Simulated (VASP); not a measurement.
# Cu5C2 in VASP: notebook

The runs below take Cu5C2 through single point, with optB86b-vdW, rev-vdW-DF2.

Program: VASP 6.6.1. These are calculated values, not measurements. Logs are shortened: lines on timing, memory, paths and dates and some standing lists are left out, and cuts for length are marked.

### Step 1. The slab as given

The cell holds a slab with vacuum, 7 atoms: a = 2.556 Å, b = 2.556 Å, c = 29.348 Å, α = 90.00°, β = 90.00°, γ = 120.00°.

The cell was built by a generator and needn't be a form met in nature.

### Step 2. Single point, optB86b-vdW

File INCAR:

```
AGGAC = 0.0
ALGO = Normal
EDIFF = 1E-6
ENCUT = 520
GGA = MK
ISIF = 2
ISMEAR = -1
LASPH = True
LCHARG = False
LREAL = False
LUSE_VDW = True
LWAVE = False
NELM = 100
PARAM1 = 0.1234
PARAM2 = 1.0
PREC = Accurate
SIGMA = 0.05
```

File KPOINTS:

```
k-points
0
Gamma
  12 12 1
```

File POSCAR:

```
Cu5C2
1.0
    2.5560000000      0.0000000000      0.0000000000
   -1.2780000000      2.2135609321      0.0000000000
    0.0000000000      0.0000000000     29.3480000000
Cu C
5 2
Direct
    0.0000000000      0.0000000000      0.2214801690
    0.3333333333      0.6666666667      0.2925923402
    0.6666666667      0.3333333333      0.3637045114
    0.0000000000      0.0000000000      0.4348166826
    0.3333333333      0.6666666667      0.5059288538
    0.3333333333      0.6666666667      0.7785198310
    0.6666666667      0.3333333333      0.7785198310
```

Potentials or basis: VASP PAW PBE potentials, release 64 (Cu, C).

On the command line:

```console
$ cat potpaw_PBE.64/Cu/POTCAR potpaw_PBE.64/C/POTCAR > POTCAR
$ mpirun -np 1 vasp_std > vasp.out
```

OUTCAR:

```text
EDIFF = 1E-6
   ENCUT = 520
   GGA = MK
   ISIF = 2
   ISMEAR = -1
   LASPH = True
   LREAL = False
   NELM = 100
   PREC = Accurate

 ion  position               nearest neighbor table
   1  0.000  0.000  0.221-   2 2.56   2 2.56   2 2.56
   2  0.333  0.667  0.293-   1 2.56   3 2.56   3 2.56   1 2.56   1 2.56   3 2.56
   3  0.667  0.333  0.364-   2 2.56   4 2.56   2 2.56   4 2.56   4 2.56   2 2.56
   4  0.000  0.000  0.435-   3 2.56   5 2.56   3 2.56   5 2.56   3 2.56   5 2.56
   5  0.333  0.667  0.506-   4 2.56   4 2.56   4 2.56
   6  0.333  0.667  0.779-   7 1.48   7 1.48   7 1.48
   7  0.667  0.333  0.779-   6 1.48   6 1.48   6 1.48

  LATTYP: Found a hexagonal cell.
 ALAT       =     2.5560000000
 C/A-ratio  =    11.4820031299

  Lattice vectors:

 A1 = (   2.5560000000,   0.0000000000,   0.0000000000)
 A2 = (  -1.2780000000,   2.2135609321,   0.0000000000)
 A3 = (   0.0000000000,   0.0000000000,  29.3480000000)

Analysis of symmetry for initial positions (statically):
=====================================================================
 Subroutine PRICEL returns:
 Original cell was already a primitive cell.

 Routine SETGRP: Setting up the symmetry group for a
 hexagonal supercell.

 Subroutine GETGRP returns: Found  6 space group operations
 (whereof  6 operations were pure point group operations)
 out of a pool of 24 trial point group operations.

The static configuration has the point symmetry C_3v.

Analysis of symmetry for dynamics (positions and initial velocities):
=====================================================================
 Subroutine PRICEL returns:
 Original cell was already a primitive cell.

 Routine SETGRP: Setting up the symmetry group for a
 hexagonal supercell.

 Subroutine GETGRP returns: Found  6 space group operations
 (whereof  6 operations were pure point group operations)
 out of a pool of 24 trial point group operations.

The dynamic configuration has the point symmetry C_3v.

 Subroutine INISYM returns: Found  6 space group operations
 (whereof  6 operations are pure point group operations),
 and found     1 'primitive' translations

----------------------------------------------------------------------------------------

                                     Primitive cell

  volume of cell :     166.0469

  direct lattice vectors                    reciprocal lattice vectors
     2.556000000  0.000000000  0.000000000     0.391236307  0.225880387  0.000000000
    -1.278000000  2.213560932  0.000000000     0.000000000  0.451760774  0.000000000
     0.000000000  0.000000000 29.348000000     0.000000000  0.000000000  0.034073872

  length of vectors
     2.556000000  2.556000000 29.348000000     0.451760774  0.451760774  0.034073872

  position of ions in fractional coordinates (direct lattice)
     0.000000000  0.000000000  0.221480169
     0.333333333  0.666666667  0.292592340
     0.666666667  0.333333333  0.363704511
     0.000000000  0.000000000  0.434816683
     0.333333333  0.666666667  0.505928854
     0.333333333  0.666666667  0.778519831
     0.666666667  0.333333333  0.778519831

  ion indices of the primitive-cell ions
   primitive index   ion index
                 1           1
                 2           2
                 3           3
                 4           4
                 5           5
                 6           6
                 7           7

----------------------------------------------------------------------------------------

 KPOINTS: k-points

Automatic generation of k-mesh.
 Grid dimensions read from file:
 generate k-points for:   12   12    1

 Generating k-lattice:

  Cartesian coordinates                     Fractional coordinates (reciprocal lattice)
     0.032603026  0.018823366  0.000000000     0.083333333  0.000000000  0.000000000
     0.000000000  0.037646731  0.000000000     0.000000000  0.083333333  0.000000000
     0.000000000  0.000000000  0.034073872     0.000000000  0.000000000  1.000000000

  Length of vectors
     0.037646731  0.037646731  0.034073872

  Shift w.r.t. Gamma in fractional coordinates (k-lattice)
     0.000000000  0.000000000  0.000000000

 Subroutine IBZKPT returns following result:
 ===========================================

 Found     19 irreducible k-points:

 Following reciprocal coordinates:
            Coordinates               Weight
  0.000000  0.000000  0.000000      1.000000
  0.083333 -0.000000  0.000000      6.000000
  0.166667  0.000000  0.000000      6.000000
  0.250000 -0.000000  0.000000      6.000000
  0.333333  0.000000  0.000000      6.000000
  0.416667  0.000000  0.000000      6.000000
[... 11 lines left out ...]
  0.333333  0.250000  0.000000     12.000000
  0.333333  0.333333  0.000000      2.000000
   k-points           NKPTS =     19   k-points in BZ     NKDIM =     19   number of bands    NBANDS=     37
   number of dos      NEDOS =    301   number of ions     NIONS =      7
   total plane-waves  NPLWV =  89600
   dimension x,y,z NGX =    20 NGY =   20 NGZ =  224
   dimension x,y,z NGXF=    40 NGYF=   40 NGZF=  448
   ions per type =               5   2
   NGX,Y,Z   is equivalent  to a cutoff of  13.01, 13.01, 12.69 a.u.
   NGXF,Y,Z  is equivalent  to a cutoff of  26.02, 26.02, 25.38 a.u.
 SYSTEM =  unknown system
   PREC   = accura    normal or accurate (medium, high low for compatibility)
   ISTART =      0    job   : 0-new  1-cont  2-samecut
   ICHARG =      2    charge: 1-file 2-atom 10-const
   ISPIN  =      1    spin polarized calculation?
   LNONCOLLINEAR =      F non collinear calculations
   LSORBIT =      F    spin-orbit coupling
   LASPH  =      T    aspherical Exc in radial PAW
   ENCUT  =  520.0 eV  38.22 Ry    6.18 a.u.   4.75  4.75 54.57*2*pi/ulx,y,z
   NELM   =    100;   NELMIN=  2; NELMDL= -5     # of ELM steps
   EDIFF  = 0.1E-05   stopping-criterion for ELM
   LREAL  =      F    real-space projection
   EDIFFG = 0.1E-04   stopping-criterion for IOM
   NSW    =      0    number of steps for IOM
   IBRION =     -1    ionic relax: 0-MD 1-quasi-New 2-CG
   NFREE  =      0    steps in history (QN), initial steepest desc. (CG)
   ISIF   =      2    stress and relaxation
   ISYM   =      2    0-nonsym 1-usesym 2-fastsym
   POTIM  = 0.5000    time-step for ionic-motion
   TEBEG  =    0.0;   TEEND  =   0.0 temperature during run
   PSTRESS=    0.0 pullay stress
   NELECT =      63.0000    total number of electrons
   NUPDOWN=      -1.0000    fix difference up-down
   EMIN   =  10.00;   EMAX   =-10.00  energy-range for DOS
   EFERMI =   0.00;   METHOD = LEGACY
   ISMEAR =    -1;   SIGMA  =   0.05  broadening in eV -4-tet -1-fermi 0-gaus
   EFERMI_NEDOS =   21; number of points for ismear=-14 and -15
   IALGO  =     38    algorithm
   IMIX   =      4    mixing-type and parameters
     AMIX     =   0.40;   BMIX     =  1.00
     AMIX_MAG =   1.60;   BMIX_MAG =  1.00
  volume/ion in A,a.u.               =      23.72       160.08
  Fermi-wavevector in a.u.,A,eV,Ry     =   1.185163  2.239633 19.110896  1.404611
  Thomas-Fermi vector in A             =   2.321362
   LORBIT       =      0    0 simple, 1 ext, 2 COOP (PROOUT), +10 PAW based schemes
   GGA     = MK    functional components
   LHFCALC =     F    Hartree Fock is set to
   AEXX    =    0.0000 exact exchange contribution
   IVDW_NL    =     1    kernel type
   BPARAM     = 6.3000
   IVDW    =     0    specifies the selected vdW correction
   LEPSILON=     F    determine dielectric tensor
   LRPA    =     F    only Hartree local field effects (RPA)
 non-spin polarized calculation
  energy-cutoff  :      520.00
  volume of cell :      166.05
 maximum number of plane-waves:      4496
 NGX is ok and might be reduce to    20
   NGX =  9   NGY =  9   NGZ =109

 number of electron      63.0000011 magnetization

 Free energy of the ion-electron system (eV)
  ---------------------------------------------------
  ext. energy  EPLUGINS =         0.00000000
  ---------------------------------------------------
  free energy    TOTEN  =       -19.43104401 eV

  energy without entropy =      -19.41178783  energy(sigma->0) =      -19.42141592

 E-fermi :   0.5772     XC(G=0):  -6.9589

 val. band max:        0.5245387755   @ k =   0.4167   0.0000   0.0000
 cond. band min:       0.5859703856   @ k =   0.3333   0.3333   0.0000
 fundamental gap:      0.0614316100
 Fermi energy:         0.5771523378

 k-point     1 :       0.0000    0.0000    0.0000
  band No.  band energies     occupation
      1     -18.0349      2.00000
      2      -8.3819      2.00000
      3      -7.5307      2.00000
      4      -6.3369      2.00000
      5      -6.1954      2.00000
      6      -4.9707      2.00000
[... 29 lines left out ...]
     36       3.5147      0.00000
     37       4.1657      0.00000

 k-point     2 :       0.0833   -0.0000    0.0000
  band No.  band energies     occupation
      1     -17.8816      2.00000
      2      -8.1593      2.00000
      3      -7.3146      2.00000
      4      -6.1575      2.00000
      5      -5.9918      2.00000
      6      -4.7874      2.00000
[... 29 lines left out ...]
     36       3.7216      0.00000
     37       4.3765      0.00000

 k-point     3 :       0.1667    0.0000    0.0000
  band No.  band energies     occupation
      1     -17.4236      2.00000
      2      -7.5087      2.00000
      3      -6.6899      2.00000
      4      -5.6248      2.00000
      5      -5.4215      2.00000
      6      -4.6923      2.00000
[... 29 lines left out ...]
     36       4.3410      0.00000
     37       5.0062      0.00000
[... 561 lines left out ...]
 k-point    18 :       0.3333    0.2500    0.0000
  band No.  band energies     occupation
      1     -12.7665      2.00000
      2     -10.9682      2.00000
      3      -8.4810      2.00000
      4      -3.6057      2.00000
      5      -3.5836      2.00000
      6      -3.4241      2.00000
[... 29 lines left out ...]
     36       5.6328      0.00000
     37       6.6101      0.00000

 k-point    19 :       0.3333    0.3333    0.0000
  band No.  band energies     occupation
      1     -11.6619      2.00000
      2     -11.6619      2.00000
      3      -9.1946      2.00000
      4      -3.3750      2.00000
      5      -3.3207      2.00000
      6      -3.3206      2.00000
[... 29 lines left out ...]
     36       4.9941      0.00000
     37       5.9825      0.00000

------------------------ aborting loop because EDIFF is reached ----------------------------------------

  FORCE on cell =-STRESS in cart. coord.  units (eV):
  Direction    XX          YY          ZZ          XY          YZ          ZX
  --------------------------------------------------------------------------------------
  -------------------------------------------------------------------------------------
  Total       -6.2018583     -6.2018583     -1.2297280      0.0000000      0.0000000      0.0000000
  in kB      -59.8413769    -59.8413769    -11.8655759      0.0000000      0.0000000      0.0000000
  external PRESSURE =     -43.8494432 kB  Pullay stress =       0.0000000 kB

 VOLUME and BASIS-vectors are now :
 -----------------------------------------------------------------------------
  energy-cutoff  :      520.00
  volume of cell :      166.05
      direct lattice vectors                 reciprocal lattice vectors
     2.556000000  0.000000000  0.000000000     0.391236307  0.225880387  0.000000000
    -1.278000000  2.213560932  0.000000000     0.000000000  0.451760774  0.000000000
     0.000000000  0.000000000 29.348000000     0.000000000  0.000000000  0.034073872

 POSITION                                       TOTAL-FORCE (eV/Angst)
 -----------------------------------------------------------------------------------
      0.00000      0.00000      6.50000         0.000000     -0.000000      0.121980
     -0.00000      1.47571      8.58700        -0.000000      0.000000      0.027538
      1.27800      0.73785     10.67400         0.000000     -0.000000      0.000157
      0.00000      0.00000     12.76100         0.000000      0.000000     -0.025934
     -0.00000      1.47571     14.84800         0.000000      0.000000     -0.119840
     -0.00000      1.47571     22.84800         0.000000      0.000000     -0.001951
      1.27800      0.73785     22.84800         0.000000      0.000000     -0.001950
 -----------------------------------------------------------------------------------
    total drift:                                0.000002     -0.000001     -0.000871

  FREE ENERGIE OF THE ION-ELECTRON SYSTEM (eV)
  ---------------------------------------------------
  free  energy   TOTEN  =       -19.4310440143 eV

  energy  without entropy=      -19.4117878314  energy(sigma->0) =      -19.42141592

Total vdW correction in eV:     12.2718663
```

Run time: 9.4 min. Hardware: 1 thread of Intel Xeon Platinum 8488C (Sapphire Rapids), shared host; peak memory 0.76 GiB.

What came out:

| Quantity | Value |
| --- | --- |
| Free energy | -19.4310 eV |
| Largest force | 0.122 eV/Å |
| Band gap on the k mesh | none (metal or under the smearing width) |

Forces on the atoms (eV/Å):
```
Cu   0.000  0.000  0.122
Cu   0.000  0.000  0.028
Cu   0.000  0.000  0.000
Cu   0.000  0.000 -0.026
Cu   0.000  0.000 -0.120
C    0.000  0.000 -0.002
C    0.000  0.000 -0.002
```

Caveat: the PAW data sets were made with another functional, which shifts forces and pressure a little.

### Step 3. Single point, rev-vdW-DF2

Edit INCAR of step 2 so:

```diff
@@ -14,4 +14,5 @@
 PARAM1 = 0.1234
-PARAM2 = 1.0
+PARAM2 = 0.711357
 PREC = Accurate
 SIGMA = 0.05
+ZAB_VDW = -1.8867
```

KPOINTS is that of step 2.

POSCAR is that of step 2.

Potentials or basis: VASP PAW PBE potentials, release 64 (Cu, C).

On the command line:

```console
$ cat potpaw_PBE.64/Cu/POTCAR potpaw_PBE.64/C/POTCAR > POTCAR
$ mpirun -np 1 vasp_std > vasp.out
```

It took 9.2 min on 1 thread of Intel Xeon Platinum 8488C (Sapphire Rapids), shared host; peak memory 0.77 GiB.

It converged, with:

```yaml
Free_energy: -21.2325 eV
Largest_force: 0.094 eV/Å
Band_gap_on_the_k_mesh: none (metal or under the smearing width)
```

Forces in eV/Å, atoms in the order of the input:
```
Cu   0.000  0.000  0.094
Cu   0.000  0.000  0.029
Cu   0.000  0.000  0.000
Cu   0.000  0.000 -0.028
Cu   0.000  0.000 -0.093
C    0.000  0.000 -0.002
C    0.000  0.000 -0.002
```

Levels at points of the mesh, in eV from the Fermi level:
```
           k point  band 28  band 29  band 30  band 31  band 32  band 33  band 34  band 35  band 36  band 37
(0.00, 0.00, 0.00)    -1.90    -1.90    -1.69    -1.69    -1.60    -1.60    -0.99    -0.26     3.09     3.72
(0.50, 0.00, 0.00)    -1.36    -1.36    -0.27     0.57     1.13     1.49     1.61     1.63     4.15     4.94
```

Caveat: the PAW data sets were made with another functional, which shifts forces and pressure a little.
